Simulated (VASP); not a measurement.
Here is the system:

```yaml
crystal:
  lattice:
    - [4.04173, 0.00000, 0.00000]
    - [-2.02087, 3.50024, 0.00000]
    - [0.00000, 0.00000, 17.42844]
  atoms:
    - { symbol: In, position: [0.32082, 0.66539, 0.33012] }
    - { symbol: In, position: [0.66945, 0.34027, 0.66989] }
    - { symbol: In, position: [0.66361, 0.32379, 0.83275] }
    - { symbol: In, position: [0.33470, 0.65802, 0.16996] }
    - { symbol: Se, position: [0.33725, 0.66903, 0.59934] }
    - { symbol: Se, position: [0.67711, 0.33737, 0.39983] }
    - { symbol: Se, position: [0.65980, 0.33212, 0.09763] }
    - { symbol: Se, position: [0.33725, 0.67401, 0.90049] }
```

These are revPBE GGA, VASP's PBE PAW potentials (set 64) (plane waves; VASP) values and carry that method's errors. Numerical set-up: 300 eV cut-off, 4×4×1 Γ-centred mesh, Gaussian smearing of 0.010 eV, potentials In_d Se.

At this cut-off the stress carries a Pulay error, which pulls relaxed volumes low.

Task: Give the force on each atom (eV/Å).

Result: 
| atom | Fx | Fy | Fz |
|---|---|---|---|
| In1 | 0.485 | 0.154 | -0.452 |
| In2 | 0.079 | -0.081 | 0.546 |
| In3 | -0.030 | 0.395 | -0.867 |
| In4 | -0.247 | 0.151 | 0.149 |
| Se5 | -0.081 | 0.078 | -0.486 |
| Se6 | -0.496 | -0.164 | 0.615 |
| Se7 | 0.260 | -0.141 | -0.302 |
| Se8 | 0.031 | -0.392 | 0.797 |

Task: Give the stress tensor in GPa (positive for a compressed cell).

Result: 
```
 3.87   0.12  -0.53
 0.12   3.92  -0.38
-0.53  -0.38   3.12
```
The pressure is its mean diagonal, 3.64 GPa.

The structure comes from a computed database's InSe entry, a phase known from measurement. The cell was not relaxed at this level, atoms are displaced from their ideal sites. The k-mesh is coarse (spacing up to 0.45 per Å, 2π included), so the numbers may not be converged in it.
